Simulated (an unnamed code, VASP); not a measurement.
**Cross-check of SiTe2 between VASP and the unnamed code**

Aim: how closely do two programs agree when they are given the same cell, functional and k mesh? Of the first pair: The cell is taken from a series of runs on this material, whose earlier steps may have relaxed, scaled, displaced or heated it; both programs get it as it stands.

Program: the unnamed code. Level of theory: plane waves, with VASP 6.6.1 beside it; PBE. Results are calculated unless marked as measured.

## 1. Starting point

The cell holds 3 atoms: 1 Si and 2 Te. Cell: a = 3.680 Å, b = 3.680 Å, c = 20.000 Å, α = 90.0°, β = 90.0°, γ = 120.0°. Vacuum lies along c.

## 2. VASP: single point, PBE, pair 1

A single point takes one fixed geometry, so differences don't come from the geometry; what else differs is listed under the comparison.

Lines of VASP's logs that name or quote its potential files are left out.

INCAR reads:

```
SYSTEM = SiTe2
PREC = Accurate
ENCUT = 400
EDIFF = 1E-06
NELM = 120
ISMEAR = 0
SIGMA = 0.1
LREAL = .FALSE.
ALGO = Normal
GGA = PE
NBANDS = 14
LORBIT = 11
LWAVE = .FALSE.
LCHARG = .FALSE.
ISIF = 2
LDIPOL = .TRUE.
IDIPOL = 3
DIPOL = 0.5 0.5 0.5
LVHAR = .TRUE.
LASPH = .TRUE.
GGA_COMPAT = .FALSE.
NELMDL = -8
KPAR = 2
```

POSCAR reads:

```
SiTe2
1.0
    3.6800000000      0.0000000000      0.0000000000
   -1.8400000000      3.1869700000      0.0000000000
    0.0000000000      0.0000000000     20.0000000000
Si Te
1 2
Direct
    0.3333330000      0.6666670000      0.5000000000
    0.6666670000      0.3333330000      0.5900000000
    0.6666670000      0.3333330000      0.4100000000
```

KPOINTS reads:

```
Automatic mesh
0
Gamma
6 6 1
0 0 0
```

Potentials, in the order of the species: Si and Te (PBE family, release 64).

Command:

```sh
mpirun -np 2 vasp_std
```

Numbers of over 12 decimals in the logs are rounded to 6 here.

What it wrote:

```text
[banner, memory and clock lines left out]
running    2 mpi-ranks, on    1 nodes
 distrk:  each k-point on    1 cores,    2 groups
 distr:  one band on    1 cores,    1 groups

 POSCAR found type information on POSCAR SiTe
 POSCAR found :  2 types and       3 ions
 LDA part: xc-table for (Slater+PW92), standard interpolation
 POSCAR, INCAR and KPOINTS ok, starting setup
 FFT: planning ... GRIDC
 FFT: planning ... GRID_SOFT
 FFT: planning ... GRID
 WAVECAR not read
 entering main loop
       N       E                     dE             d eps       ncg     rms          rms(c)
DAV:   1     0.901502036127E+02    0.90150E+02   -0.43316E+03   196   0.669E+02
DAV:   2    -0.241135570365E+01   -0.92562E+02   -0.85498E+02   296   0.121E+02
DAV:   3    -0.104768101210E+02   -0.80655E+01   -0.78588E+01   262   0.443E+01
DAV:   4    -0.107438606875E+02   -0.26705E+00   -0.26661E+00   280   0.963E+00
DAV:   5    -0.107549868926E+02   -0.11126E-01   -0.11126E-01   324   0.199E+00
DAV:   6    -0.107550921392E+02   -0.10525E-03   -0.10524E-03   282   0.171E-01
DAV:   7    -0.107550976023E+02   -0.54631E-05   -0.54632E-05   310   0.353E-02
DAV:   8    -0.107550976836E+02   -0.81229E-07   -0.81134E-07   232   0.356E-03    0.853E+00
DAV:   9    -0.106909765298E+02    0.64121E-01   -0.71093E-02   250   0.181E+00    0.470E+00
DAV:  10    -0.106768769682E+02    0.14100E-01   -0.52131E-02   262   0.131E+00    0.566E-01
DAV:  11    -0.106770621695E+02   -0.18520E-03   -0.50511E-03   264   0.417E-01    0.285E-01
DAV:  12    -0.106769826982E+02    0.79471E-04   -0.37157E-04   324   0.118E-01    0.172E-01
DAV:  13    -0.106769022959E+02    0.80402E-04   -0.32118E-04   256   0.100E-01    0.381E-02
DAV:  14    -0.106769118634E+02   -0.95675E-05   -0.42929E-05   232   0.355E-02    0.200E-02
DAV:  15    -0.106769467700E+02   -0.34907E-04   -0.10241E-05   232   0.152E-02    0.889E-03
DAV:  16    -0.106770117512E+02   -0.64981E-04   -0.15077E-05   208   0.154E-02    0.866E-03
DAV:  17    -0.106770498925E+02   -0.38141E-04   -0.39274E-06   232   0.751E-03    0.469E-03
DAV:  18    -0.106770666604E+02   -0.16768E-04   -0.23922E-06   226   0.478E-03    0.109E-03
DAV:  19    -0.106770741750E+02   -0.75146E-05   -0.24901E-07   190   0.156E-03    0.602E-04
DAV:  20    -0.106770769065E+02   -0.27315E-05   -0.27754E-07   192   0.134E-03    0.511E-04
DAV:  21    -0.106770800935E+02   -0.31870E-05   -0.16925E-07   178   0.986E-04    0.122E-03
DAV:  22    -0.106770812405E+02   -0.11469E-05   -0.15445E-08   170   0.426E-04    0.223E-04
DAV:  23    -0.106770825791E+02   -0.13387E-05   -0.34479E-08   166   0.476E-04    0.596E-04
DAV:  24    -0.106770827703E+02   -0.19123E-06   -0.70818E-09   176   0.225E-04
   1 F= -.10677083E+02 E0= -.10658587E+02  d E =-.369925E-01
```

OUTCAR, selected parts (step 2):

```text
ion  position               nearest neighbor table
   1  0.333  0.667  0.500-   2 2.78   3 2.78   2 2.78   3 2.78   2 2.78   3 2.78
   2  0.667  0.333  0.590-   1 2.78   1 2.78   1 2.78   3 3.60
   3  0.667  0.333  0.410-   1 2.78   1 2.78   1 2.78   2 3.60

  LATTYP: Found a hexagonal cell.
 ALAT       =     3.6800000000
 C/A-ratio  =     5.4347826087

 Subroutine GETGRP returns: Found 12 space group operations
 (whereof 12 operations were pure point group operations)

The static configuration has the point symmetry D_3h.

 Found      7 irreducible k-points:

   k-points           NKPTS =      7   k-points in BZ     NKDIM =      7   number of bands    NBANDS=     14

   dimension x,y,z NGX =    24 NGY =   24 NGZ =  140
   dimension x,y,z NGXF=    48 NGYF=   48 NGZF=  280

   ENCUT  =  400.0 eV  29.40 Ry    5.42 a.u.   6.00  6.00 32.61*2*pi/ulx,y,z

   NELECT =      16.0000    total number of electrons

 k-points in reciprocal lattice and weights: Automatic mesh
   0.00000000  0.00000000  0.00000000       0.028
   0.16666667  0.00000000  0.00000000       0.167
   0.33333333  0.00000000  0.00000000       0.167
   0.50000000  0.00000000  0.00000000       0.083
   0.16666667  0.16666667  0.00000000       0.167
   0.33333333  0.16666667  0.00000000       0.333
   0.33333333  0.33333333  0.00000000       0.056

 dipolmoment           0.000000      0.000000     -0.000000 electrons x Angstroem

 average (electrostatic) potential at core
       1 -91.0701       2 -95.4270       3 -95.4270

 E-fermi :  -1.0828

 k-point     1 :       0.0000    0.0000    0.0000
  band No.  band energies     occupation
    ...
      2     -12.8513      2.00000
      3      -7.6851      2.00000
      4      -3.5152      2.00000
      5      -1.1932      1.88139
      6      -1.1932      1.88127
      7       0.1234      0.00000
      8       0.2491      0.00000
      9       0.2491      0.00000
     10       2.0290      0.00000
     11       2.0290      0.00000
    ...

 k-point     2 :       0.1667    0.0000    0.0000
  band No.  band energies     occupation
    ...
      3      -7.5104      2.00000
      4      -3.5665      2.00000
      5      -3.3128      2.00000
      6      -1.8905      2.00000
      7      -1.7305      2.00000
      8      -0.2561      0.00000
      9       0.4555      0.00000
     10       1.8740      0.00000
     11       2.7366      0.00000
     12       3.4804      0.00000
    ...

 k-point     3 :       0.3333    0.0000    0.0000
  band No.  band energies     occupation
    ...
      3      -7.8552      2.00000
      4      -5.2519      2.00000
      5      -4.7472      2.00000
      6      -2.7782      2.00000
      7      -2.1482      2.00000
      8      -1.0300      0.45525
      9      -1.0256      0.41820
     10       1.2858      0.00000
     11       2.4656      0.00000
     12       3.1136      0.00000
    ...

  Total       -0.3589523     -0.3589515      1.4165935      0.0000000      0.0000000      0.0000000
  in kB       -2.4518367     -2.4518313      9.6760928      0.0000000      0.0000000      0.0000000
  external PRESSURE =       1.5908082 kB  Pullay stress =       0.0000000 kB

  energy-cutoff  :      400.00
  volume of cell :      234.56
      direct lattice vectors                 reciprocal lattice vectors
     3.680000000  0.000000000  0.000000000     0.271739130  0.156888832  0.000000000
    -1.840000000  3.186970000  0.000000000     0.000000000  0.313777663  0.000000000
     0.000000000  0.000000000 20.000000000     0.000000000  0.000000000  0.050000000

 POSITION                                       TOTAL-FORCE (eV/Angst)
 -----------------------------------------------------------------------------------
     -0.00000      2.12465     10.00000         0.000000      0.000000      0.000000
      1.84000      1.06232     11.80000        -0.000000     -0.000000      0.397178
      1.84000      1.06232      8.20000        -0.000000     -0.000000     -0.397178
 -----------------------------------------------------------------------------------
    total drift:                               -0.001047      0.000601      0.000000

  FREE ENERGIE OF THE ION-ELECTRON SYSTEM (eV)
  ---------------------------------------------------
  free  energy   TOTEN  =       -10.6770827703 eV

  energy  without entropy=      -10.6400903046  energy(sigma->0) =      -10.65858654

 vacuum level on the upper side and lower side of the slab         3.990         3.990

 total charge
# of ion       s       p       d       tot
------------------------------------------
    1        0.823   0.680   0.000   1.504
    2        1.405   1.881   0.043   3.329
    3        1.405   1.881   0.043   3.329
--------------------------------------------------
tot          3.634   4.442   0.086   8.162

[... 3 further parts left out ...]
```

The run ends at a pressure of 0.16 GPa, with forces up to 0.40 eV/Å.

## 3. The unnamed code: single point, PBE, pair 1

The unnamed code runs on its PAW soft_1 files.

The same cell, functional, mesh and smearing now go to the unnamed code, which takes its cutoff from its data sets.

input.yaml reads:

```yaml
crystal:
  lattice:
    - [3.68, 0.0, 0.0]
    - [-1.84, 3.18697, 0.0]
    - [0.0, 0.0, 20.0]
  atoms:
    - { symbol: Si, position: [0.333333, 0.666667, 0.5] }
    - { symbol: Te, position: [0.666667, 0.333333, 0.59] }
    - { symbol: Te, position: [0.666667, 0.333333, 0.41] }
  periodic: [true, true, false]
kpoints:
  mp_grid: { grid: [6, 6, 1] }
hamiltonian:
  xc: pbe
  pseudopotentials: { kind: paw, paw: { folder: soft_1 } }
scf:
  occupations: { method: gaussian, width: 0.1 }
output:
  forces: true
  stress: true
  eigenvalues: true
```

Command:

```sh
dft run input.yaml --threads 4 --pin off --max-ram 16384MiB --backend cpu --events-out ev --progress --plain --runs-dir out
```

What it wrote:

```text
Warning: crystal.periodic: the lattice vector that does not repeat stood 0.000° off the slab's normal, 20.000 Å along it as the deck builds it. The run solves the slab on a vector along the normal, 31.000 Å long, with every atom where it was (on the deck's vector they left 16.40 Å outside them, and the widest stretch free of ions among them is 1.80 Å). A fractional position that the run reports is one of the run's ce [...]
Warning: the atoms were moved onto the symmetric positions of the space group found under crystal.symmetry.tolerance 1.0e-5 (fractional; no operation is sought that the atoms, as they stand in a round, miss by more than twice it, and no atom is moved by as much as it), and the run uses the moved positions. Before a round's move an operation carried an atom to 4.91e-6 Å from where it should land, the largest such dist [...]
crystal.periodic: the lattice vector that does not repeat stood 0.000° off the slab's normal, 20.000 Å along it as the deck builds it. The run solves the slab on a vector along the normal, 31.000 Å long, with every atom where it was (on the deck's vector they left 16.40 Å outside them, and the widest stretch free of ions among them is 1.80 Å). A fractional position that the run reports is one of the run's cell, which [...]
Engine: dft, aarch64-unknown-linux-gnu
Pseudopotentials: kind: paw
Pseudopotential: Si, paw, valence charge 4, recommended cutoff 420 eV (normal), soft_1/Si.paw
Pseudopotential: Te, paw, valence charge 16, recommended cutoff 420 eV (normal), soft_1/Te.paw
Functional definition: PBE
  parameter kappa = 0.804
  parameter beta = 0.066725
  exchange = pbe_x(kappa = kappa, mu = beta*pi^2/3)
  correlation = pbe_c(beta = beta)
Crystal: 3 atoms, lattice volume = 363.570 Å³
Basis set: ecut = 420 eV, 7087 PW (Γ), exchange–correlation on 50×50×432 points (8 copies of the dense FFT grid, shifted against one another)
Bands: 22, of which v1, the nominal top of the filled ones, is band 18 counted from 1 (17 counted from 0)
Symmetry: 12 space group operations
Space group: P-6m2 (ITA 187), of the structure as read, at distance tolerance 7.1e-5 Å
k-points: 7 of 36 (time reversal used)
Non-local potential: Si, projectors of the file, l = 0: 2, l = 1: 2, l = 2: 1
Non-local potential: Te, projectors of the file, l = 0: 2, l = 1: 2, l = 2: 2, l = 3: 1
PAW form: soft (Blöchl's): semilocal exchange-correlation on the pseudo side does not see the compensation charge
PAW one-centre angular grid: Si, 110 points (default); XC on 64 Gauss nodes
PAW one-centre angular grid: Te, 590 points (default); XC on 64 Gauss nodes
Initial density: superposition of atomic densities (neutral atoms: chi_scale 0, normalization atom)
Initial wavefunctions: pseudopotential atomic-orbital guess
Functional: x = pbe(κ = 0.804, μ = 0.219515), c = pbe(β = 0.066725)
iter 1 solved again at ethr=1.32e-3 eV; its pass at ethr=3.10e-3 eV (dr2=4.74e-1 eV) is discarded
SCF iter   1: F=—  HF=-14594.968901 eV  |F-HF|=—  |Δ(HF+E_count)|=         —  Δρ=9.17e-3  dr2=4.89e-1  ethr=1.32e-3  ⟨swp⟩=1.9  Hψ=1504  notcnv=0
preconditioner: auto → LDOS  [metal: Δε(μ)=0.028 eV  Ē_g=7.939 eV  σ=0.100 eV  W_gap=0.16  n_scr=18 (ndim 8)  ℏωp=7.8 eV  f_vac=0.739  D(μ)=7.57/eV (n_scr^D=18)  β→1.0]
SCF iter   2: F=—  HF=-14594.892392 eV  |F-HF|=—  |Δ(HF+E_count)|=   7.65e-2  Δρ=2.80e-3  dr2=4.44e-2  ethr=1.32e-3  ⟨swp⟩=3.3  Hψ=290  notcnv=0
SCF iter   3: F=—  HF=-14594.897615 eV  |F-HF|=—  |Δ(HF+E_count)|=   5.22e-3  Δρ=1.56e-3  dr2=3.87e-2  ethr=1.23e-4  ⟨swp⟩=3.7  Hψ=378  notcnv=0
SCF iter   4: F=—  HF=-14594.892930 eV  |F-HF|=—  |Δ(HF+E_count)|=   4.68e-3  Δρ=9.31e-4  dr2=1.16e-2  ethr=1.07e-4  ⟨swp⟩=3.0  Hψ=297  notcnv=0
SCF iter   5: F=—  HF=-14594.891161 eV  |F-HF|=—  |Δ(HF+E_count)|=   1.77e-3  Δρ=4.06e-4  dr2=2.00e-3  ethr=3.23e-5  ⟨swp⟩=1.7  Hψ=185  notcnv=0
SCF iter   6: F=—  HF=-14594.890963 eV  |F-HF|=—  |Δ(HF+E_count)|=   1.98e-4  Δρ=1.07e-4  dr2=7.09e-5  ethr=5.55e-6  ⟨swp⟩=2.7  Hψ=252  notcnv=0
SCF iter   7: F=—  HF=-14594.891034 eV  |F-HF|=—  |Δ(HF+E_count)|=   7.09e-5  Δρ=3.28e-5  dr2=4.72e-6  ethr=1.97e-7  ⟨swp⟩=3.7  Hψ=374  notcnv=0
SCF iter   8: F=—  HF=-14594.891036 eV  |F-HF|=—  |Δ(HF+E_count)|=   2.37e-6  Δρ=1.26e-5  dr2=1.08e-6  ethr=1.31e-8  ⟨swp⟩=2.6  Hψ=312  notcnv=0
SCF iter   9: F=-14594.891036 eV  HF=-14594.891036 eV  |F-HF|=7.78e-8  |Δ(HF+E_count)|=   1.50e-7  Δρ=3.11e-6  dr2=5.71e-8  ethr=2.78e-10  ⟨swp⟩=11.1  Hψ=1094  notcnv=0
SCF 1 converged in 9 iterations: F = -14594.891036 eV  dr2 = 5.71e-8
  greatest PAW one-centre occupation: 0.998 electrons in one spin orbital (limit 2), on the Te atom at site 2 (counted from 0), in its partial waves of l = 2
SCF converged after 9 iterations
Free energy (F): -14594.891036 eV
Harris-Foulkes:  -14594.891036 eV  (|F-HF|=7.78e-8)
Internal energy: -14594.854275 eV  (E = F + TS)
E sigma→0 (E₀):  -14594.872655 eV
Entropy (-TS):   -0.036762 eV (-12.254 meV/atom)
Fermi energy:    -5.069851 eV
--- Per-component energies (eV) ---
  E_band       = -996.173093
  E_kinetic    = 383.621348
  E_local      = -60399.973023  (includes V_loc(G=0)·N_el)
  E_nonlocal   = 152.571410
  E_hartree    = 29954.147174
  E_xc         = -300.689992
  E_vxc        = -250.563441  (∫ρ·V_xc dr)
  E_paw        = -9851.768538  (= ΣΔE_a)
  E_vpaw       = -790.154175  (= ΣTr[D̂ρ^β])
  E_aug_tail   = 0.000221  (compensation charges beyond the density's cutoff)
  E_ewald      = 25467.237125
  E_smearing   = -0.036762  (= −TS)
  E_closure    = -0.000000  (closes the sum)
  Σ components = -14594.891036   (vs F -14594.891036, Δ=0.00e0)
--- Forces (eV/Å), atoms counted from 1 ---
  atom   1  Si     0.00000000     0.00000000     0.00000000
  atom   2  Te    -0.00000000    -0.00000000     0.39103141
  atom   3  Te     0.00000000    -0.00000000    -0.39103141
  max |Σ_I F_I| component: 6.01e-17 eV/Å
--- 2D stress c σ (N/m, compression-positive) ---
       -0.497584       0.000000       0.000000
        0.000000      -0.497584       0.000000
        0.000000       0.000000       0.000000
  P = ½ c Tr σ = -0.4976 N/m
--- Band table (eV; the first three rows and the last of 7) ---
  k-point 0: bands = [... 14 lower, -5.1749, -5.1749, -3.8544, -3.7384, -3.7384, -1.9512, -1.9512, -1.0045]
  k-point 1: bands = [... 14 lower, -7.3048, -5.8719, -5.7140, -4.2428, -3.5277, -2.1097, -1.2458, -0.5067]
  k-point 2: bands = [... 14 lower, -8.7321, -6.7592, -6.1374, -5.0159, -5.0114, -2.6943, -1.5106, -0.8696]
  k-point 6: bands = [... 14 lower, -9.3617, -8.4090, -8.0501, -5.1699, -5.0846, -3.5916, -1.0299, 0.4857]
```

The job ended after 2 s (4 threads of Arm Neoverse V2, shared host; peak memory 0.54 GiB).

## 4. Comparison

Known differences besides the potentials themselves: the unnamed code cuts the interaction across the vacuum, VASP repeats the sheet with a dipole correction (LDIPOL); the data sets hold 36 valence electrons in the unnamed code (on its PAW soft_1 files) and 16 in VASP; the cutoff is 420 eV in the unnamed code and 400 eV in VASP. Total energies have different zeros and are not compared.

Forces (eV/Å; atoms numbered as in POSCAR):

| atom | unnamed code x, y, z | VASP x, y, z |
| --- | --- | --- |
| Si1 | 0.000, 0.000, 0.000 | 0.000, 0.000, 0.000 |
| Te2 | 0.000, 0.000, 0.391 | 0.000, 0.000, 0.397 |
| Te3 | 0.000, 0.000, -0.391 | 0.000, 0.000, -0.397 |

The forces differ by 2.9 meV/Å r.m.s., which is 1.5 % of the r.m.s. force of 0.187 eV/Å (both taken over all components). Where the cell holds vacuum, a pressure given here is an average over it and none of the material.

## 5. The unnamed code: relaxation, PBE

The two programs are compared at the cell with which this relaxation starts, whose forces are those of its first step.

The structure compared here is the start of the unnamed-code relaxation; VASP solves that cell, so the two are compared at the walk's first step.

input.yaml, the sections that differ from step 3:

```yaml
crystal:
  lattice:
    - [3.4707000028, 0.0, 0.0]
    - [-1.7353500014, 3.0057143713, 0.0]
    - [0.0, 0.0, 31.0]
  atoms:
    - { symbol: Si, position: [0.3333333333, 0.6666666667, 0.3225806452] }
    - { symbol: Te, position: [0.6666666667, 0.3333333333, 0.3849085321] }
    - { symbol: Te, position: [0.6666666667, 0.3333333333, 0.2602527583] }
  periodic: [true, true, false]
kpoints:
  mp_grid: { grid: [15, 15, 1] }
scf:
  occupations: { method: methfessel_paxton, width: 0.2 }
relax:
  adjacent_minimum: "off"
  f_tol: 0.001
  max_steps: 60
# hamiltonian, output: as in step 3
```

What it wrote:

```text
[...]
--- Relaxed structure (4 steps of the walk, 3 accepted, 0 SCFs on fresh bases) ---
  F+E_penalty+E_count = -14594.98492860 eV   max|allowed force component| = 3.084e-4 eV/Å
  cell:  # Å, volume = 323.3899 Å³
    - [3.470700, 0.0, 0.0]
    - [-1.735350, 3.005714, 0.0]
    - [0.0, 0.0, 31.0]
  atoms:
    - { symbol: Si, position: [0.333333, 0.666667, 0.3225806452] }
    - { symbol: Te, position: [0.666667, 0.333333, 0.385125] }
    - { symbol: Te, position: [0.666667, 0.333333, 0.260036] }
[key lines of the parts left out:]
SCF converged after 3 iterations
Free energy (F): -14594.984929 eV
Fermi energy:    -4.477669 eV
P = ½ c Tr σ = 2.7419 N/m
```

Wall time 17 s (4 threads of Arm Neoverse V2, shared host); peak memory 0.65 GiB.

(Part 1 of 2 ends here.)

[Lines on the potential files, build, host, timing and source positions are cut from VASP's logs without a mark.]

[Logs are printed without paths, hosts, clocks, repeated set-up lines and the standing remarks that a program may print on its own settings, such as how far it seeks lower states.]

[Hosts, paths, dates, database ids (printed as entryN), source tags and the programs' standing remarks are cut or masked in the printed files.]

[VASP runs that did not converge can be left out without a line of their own.]
